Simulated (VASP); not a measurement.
Calculation: PBEsol GGA, VASP's PBE PAW potentials (set 64) (plane waves; VASP).

The input files of a VASP run:

File POSCAR:
```
H2
3.840130
  1.0000000000   0.0000000000   0.0000000000
 -0.5000000000   0.8660253689   0.0000000000
  0.0000000000   0.0000000000   1.3141898842
H
4
Cart
 -0.0000005000   0.5773505346   0.2319545146
  0.5000005000   0.2886748343   1.0822353696
  0.5000005000   0.2886748343   0.8890494567
 -0.0000005000   0.5773505346   0.4251404275
```

### KPOINTS
```
Automatic
0
G
  5 5 4
0 0 0
```

### INCAR
```
SYSTEM = H2
PREC = Accurate
ENCUT = 300
EDIFF = 1E-6
NELM = 100
ALGO = Normal
LREAL = .FALSE.
LASPH = .TRUE.
ISMEAR = 0
SIGMA = 0.01
GGA = PS
LWAVE = .FALSE.
LCHARG = .FALSE.
ISIF = 2
```

POTCAR, in this order: H (PBE.64 set). Program: vasp_std.

### Question
What does the run give for the energy per atom (σ→0), largest force?

### Answer

```yaml
energy per atom (σ→0): -3.241 eV/atom
largest_force: 0.626 eV/Å
```

OSZICAR:
```
...
DAV:   7    -0.129515550650E+02    0.34571E+00   -0.83132E-01   198   0.531E+00    0.385E-01
DAV:   8    -0.129650029050E+02   -0.13448E-01   -0.13383E-02   198   0.661E-01    0.177E-01
DAV:   9    -0.129643106744E+02    0.69223E-03   -0.19644E-03   210   0.285E-01    0.252E-02
DAV:  10    -0.129643666545E+02   -0.55980E-04   -0.88210E-05   204   0.783E-02    0.118E-02
DAV:  11    -0.129643750455E+02   -0.83910E-05   -0.72658E-06   234   0.177E-02    0.623E-04
DAV:  12    -0.129643731188E+02    0.19268E-05   -0.22981E-07   252   0.481E-03    0.386E-04
DAV:  13    -0.129643730430E+02    0.75738E-07   -0.30274E-08   162   0.158E-03
   1 F= -.12964373E+02 E0= -.12964373E+02  d E =-.236883E-15
```

The structure comes from a computed database's H2 entry (P6_3/mmc); how it stands against other phases isn't given here. The cell was not relaxed at this level.
